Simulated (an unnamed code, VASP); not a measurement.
# Hf18GeH10O39 in two plane-wave programs

Wanted: the spread between two codes on one cell, functional and k mesh. The cell is taken from a series of runs on this material, whose earlier steps may have relaxed, scaled, displaced or heated it; both programs get it as it stands.

Main program and level: unnamed code; plane waves, with VASP 6.6.1 beside it; r2SCAN with D4.

## (1) The starting structure

The cell holds 68 atoms: 18 Hf, 39 O, 10 H and 1 Ge. Its edges and angles: a = 10.776 Å, b = 10.776 Å, c = 22.312 Å, α = 90.0°, β = 90.0°, γ = 120.0°. It derives from HfO2 (hydroxylated HfO2(111)). Vacuum lies along c.

## (2) VASP: single point, r2SCAN with D4

A single point takes one fixed geometry, so differences don't come from the geometry; what else differs is listed under the comparison.

Lines of VASP's logs that name or quote its potential files are left out.

The input, INCAR:

```
SYSTEM = Hf18GeH10O39
PREC = Accurate
ENCUT = 580
EDIFF = 1E-06
NELM = 200
ISMEAR = -1
SIGMA = 0.025
LREAL = Auto
ALGO = All
METAGGA = R2SCAN
IVDW = 13
VDW_S6 = 1
VDW_S8 = 0.6018749
VDW_A1 = 0.51559235
VDW_A2 = 5.77342911
LASPH = .TRUE.
NBANDS = 272
LORBIT = 11
LWAVE = .FALSE.
LCHARG = .FALSE.
ISIF = 2
GGA_COMPAT = .FALSE.
EFERMI = MIDGAP
LMIXTAU = .TRUE.
NCORE = 2
ISEARCH = 1
```

The input, POSCAR:

```
Hf18GeH10O39
1.0
   10.7763100000      0.0000000000      0.0000000000
   -5.3881500000      9.3325600000      0.0000000000
    0.0000000000      0.0000000000     22.3122600000
Hf O H Ge
18 39 10 1
Direct
    0.9910100000      0.0026600000      0.0784600000
    0.2364500000      0.1278600000      0.2029100000
    0.9968400000      0.3343300000      0.0725900000
    0.2176400000      0.4407100000      0.2063600000
    0.9741200000      0.6896300000      0.0960500000
    0.2202300000      0.7604400000      0.2195300000
    0.3077000000      0.9552200000      0.0890800000
    0.5612400000      0.1112600000      0.2092200000
    0.3285800000      0.3265900000      0.0748900000
    0.5596700000      0.4550000000      0.2127700000
    0.3179600000      0.6429600000      0.0765400000
    0.5349800000      0.7607000000      0.2208700000
    0.6468400000      0.9630500000      0.0891300000
    0.8964700000      0.1247400000      0.2037900000
    0.6871900000      0.3655300000      0.0756700000
    0.8835900000      0.4326600000      0.2073700000
    0.6606300000      0.6679500000      0.0675900000
    0.9042300000      0.8188600000      0.2267100000
    0.0086600000      0.0130200000      0.1707800000
    0.2365700000      0.1102000000      0.1050400000
    0.1046400000      0.2139800000      0.0429700000
    0.1219700000      0.2366000000      0.2362400000
    0.9886400000      0.3280400000      0.1667000000
    0.2240100000      0.4362200000      0.1153900000
    0.1322700000      0.5236600000      0.0325000000
    0.0965000000      0.5311700000      0.2401400000
    0.9950500000      0.6967800000      0.1940300000
    0.1923300000      0.7438800000      0.1098800000
    0.0900000000      0.8796700000      0.0489900000
    0.1146000000      0.9749700000      0.2673700000
    0.2723300000      0.9574900000      0.1776800000
    0.5270600000      0.0662700000      0.1191500000
    0.4848400000      0.2874400000      0.0452400000
    0.4454200000      0.2077500000      0.2382100000
    0.3565800000      0.3358800000      0.1668200000
    0.6104000000      0.5098700000      0.1277700000
    0.4428200000      0.5493800000      0.0395400000
    0.4221600000      0.5329500000      0.2430000000
    0.3318500000      0.6687500000      0.1778400000
    0.5626600000      0.7567100000      0.1192000000
    0.4309800000      0.8594400000      0.0474500000
    0.4408100000      0.8997600000      0.2401600000
    0.6757600000      0.9764100000      0.1824100000
    0.8707400000      0.1026700000      0.1078500000
    0.7896200000      0.2640400000      0.0430500000
    0.7764700000      0.2177600000      0.2415400000
    0.6684900000      0.3215000000      0.1659700000
    0.9089200000      0.4806700000      0.1170300000
    0.7895300000      0.5765600000      0.0393600000
    0.7439100000      0.4760600000      0.2598700000
    0.6864000000      0.6903900000      0.2221400000
    0.8586700000      0.7817600000      0.1217800000
    0.7675400000      0.8852100000      0.0383400000
    0.8549100000      0.9687000000      0.2691900000
    0.8921500000      0.7175100000      0.3083000000
    0.1890900000      0.7888200000      0.3056800000
    0.5964500000      0.8180500000      0.3080200000
    0.8554200000      0.7448600000      0.3424100000
    0.7947100000      0.5650200000      0.2871600000
    0.0923900000      0.7320900000      0.3219900000
    0.1537400000      0.9263400000      0.2925400000
    0.5498000000      0.8640300000      0.3277100000
    0.7614600000      0.9219000000      0.2925100000
    0.4498600000      0.3660500000      0.4407000000
    0.6096000000      0.6034100000      0.3909800000
    0.4835900000      0.3775000000      0.3304700000
    0.3423700000      0.4805900000      0.3765100000
    0.4709700000      0.4584700000      0.3849600000
```

The input, KPOINTS:

```
Automatic mesh
0
Gamma
1 1 1
0 0 0
```

Potentials, in the order of the species: Hf_pv, O, H and Ge_d (PBE family, release 64).

Started as:

```console
$ mpirun -np 8 vasp_gam
```

Numbers of over 12 decimals in the logs are rounded to 6 here.

Log:

```text
[banner, memory and clock lines left out]
running    8 mpi-ranks, on    1 nodes
[...]
|                                                                             |
|               ----> ADVICE to this user running VASP <----                  |
|                                                                             |
|     You enforced a specific xc type in the INCAR file but a different       |
|     [... a line on the potential file left out ...]
|     I HOPE YOU KNOW WHAT YOU ARE DOING!                                     |
|                                                                             |

 LDA part: xc-table for (None), standard interpolation
 POSCAR, INCAR and KPOINTS ok, starting setup
[...]
entering main loop
       N       E                     dE             d eps       ncg     rms           ort
DAV:   1     0.407268061426E+04    0.40727E+04   -0.26137E+05   272   0.178E+03
DAV:   2    -0.888960373203E+03   -0.49616E+04   -0.47910E+04   272   0.424E+02
[...]
energies along line   0.86130E-09  -0.86130E-09  -0.68947E-05  -0.38819E-05  -0.38798E-05
 trl  24    -0.129750202530E+04   -0.38808E-05   -0.81328E-05   272   0.145E-04  -0.154E-04
SDA:  25    -0.129750202907E+04   -0.76580E-05   -0.81328E-05   272   0.668E-05  -0.406E-05
 gam= 0.000 g(H,U,f)=  0.644E-05 0.244E-06 0.000E+00 ort(H,U,f) =-0.385E-05-0.217E-06 0.000E+00
 gam= 0.000 trial= 0.684  step=  0.5506 mean=  0.6837
CGA:  26    -0.129750203084E+04   -0.17658E-05   -0.18391E-05   272   0.126E-05   0.107E-05
 gam= 0.189 g(H,U,f)=  0.119E-05 0.685E-07 0.000E+00 ort(H,U,f) = 0.104E-05 0.290E-07 0.000E+00
 gam= 0.189 trial= 0.670  step=  0.6114 mean=  0.6704
  final corrected         step=  0.6570 harm=  0.9097 4th-ord=  0.6570
  steps along line     -0.67040E-04   0.67040E-04   0.67040E+00   0.61134E+00   0.61147E+00
  energies along line   0.98072E-10  -0.98072E-10  -0.44304E-06  -0.43255E-06  -0.43261E-06
 trl  27    -0.129750203127E+04   -0.43259E-06   -0.44422E-06   272   0.146E-05   0.480E-06
SDA:  28    -0.129750203128E+04   -0.43994E-06   -0.44422E-06   272   0.427E-06   0.406E-06
 gam= 0.000 g(H,U,f)=  0.411E-06 0.158E-07 0.000E+00 ort(H,U,f) = 0.376E-06 0.305E-07 0.000E+00
 gam= 0.000 trial= 0.665  step=  2.2222 mean=  0.6645
 final diagonalization occupied
   1 F= -.13003164E+04 E0= -.13003164E+04  d E =0.000000E+00
```

Hardware: 8 MPI ranks of Intel Xeon 6975P-C (Granite Rapids), shared host.

From OUTCAR (step 2):

```text
 POSITION                                       TOTAL-FORCE (eV/Angst)
 -----------------------------------------------------------------------------------
     10.66510      0.02482      1.75062         0.054885     -0.087222      0.305010
      1.85913      1.19326      4.52738        -0.005096     -0.121031     -0.046099
      8.94084      3.12015      1.61965        -0.197042      0.260688      0.051307
     -0.02926      4.11295      4.60436         0.022081     -0.031027     -0.190738
      6.78159      6.43601      2.14309         0.003080     -0.044494     -0.097114
     -1.72410      7.09685      4.89821         0.028481      0.103833      0.100318
     -1.83100      8.91465      1.98758        -0.134308     -0.143059      0.246139
      5.44861      1.03834      4.66817         0.001685      0.032102     -0.176667
      1.78116      3.04792      1.67097         0.129524     -0.141965      0.342723
      3.57957      4.24631      4.74738        -0.041770      0.084135     -0.261689
     -0.03793      6.00046      1.70778        -0.305421     -0.006232     -0.070402
      1.66634      7.09928      4.92811         0.055395      0.027558      0.089275
      1.78149      8.98772      1.98869         0.054224     -0.332459      0.484676
      8.98852      1.16414      4.54702         0.004502     -0.043602     -0.070546
[...]
-----------------------------------------------------------------------------------
    total drift:                                0.004376      0.001412      0.022904

  FREE ENERGIE OF THE ION-ELECTRON SYSTEM (eV)
  ---------------------------------------------------
  free  energy   TOTEN  =     -1300.3164032825 eV

  energy  without entropy=    -1300.3164032825  energy(sigma->0) =    -1300.31640328

[... 1 further part left out ...]
```

(Continued in part 2 of 2.)

[Lines on the potential files, build, host, timing and source positions are cut from VASP's logs without a mark.]

[Logs are printed without paths, hosts, clocks, repeated set-up lines and the standing remarks that a program may print on its own settings, such as how far it seeks lower states.]

[Hosts, paths, dates, database ids (printed as entryN), source tags and the programs' standing remarks are cut or masked in the printed files.]

[VASP runs that did not converge can be left out without a line of their own.]
